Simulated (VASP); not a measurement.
A convergence study with VASP on Re (hcp): one setting is varied, all else stays as given below, so the limit is that of these other settings.

```yaml
crystal:
  lattice:
    - [1.38000, -2.39023, 0.00000]
    - [1.38000, 2.39023, 0.00000]
    - [0.00000, 0.00000, 4.46000]
  atoms:
    - { symbol: Re, position: [0.33333, 0.66667, 0.25000] }
    - { symbol: Re, position: [0.66667, 0.33333, 0.75000] }
```

The numbers are results of LDA (Ceperley-Alder, Perdew-Zunger), VASP's LDA PAW potentials (set 64) (plane waves; VASP 6.6.1), not measurements. The tightest run used: 550 eV cut-off, 25×25×13 Γ-centred mesh, first-order Methfessel-Paxton smearing of 0.10 eV, potentials Re.

```tsv
setting	E (eV/atom)	pressure (GPa)	irreducible k-points
1×1×1 mesh	-11.9924	30.99	1
2×2×1 mesh	-13.8942	-14.36	2
3×3×2 mesh	-13.3395	1.00	6
4×4×2 mesh	-13.6788	-8.68	8
5×5×3 mesh	-13.7843	-10.89	10
6×6×3 mesh	-13.7655	-8.58	14
7×7×4 mesh	-13.7512	-8.77	24
9×9×5 mesh	-13.7519	-8.84	36
10×10×5 mesh	-13.7602	-9.03	42
11×11×6 mesh	-13.7544	-8.93	64
```

These are the cheaper rows. Estimate the results at 25×25×13 mesh, and how far the last row shown lies from them.

| quantity | tightest run | last row shown is off by |
|---|---|---|
| E (eV/atom) | -13.7559 | 0.0016 |
| pressure (GPa) | -8.76 | -0.16 |

The compound is Re in the hcp structure. The cell was not relaxed at this level.
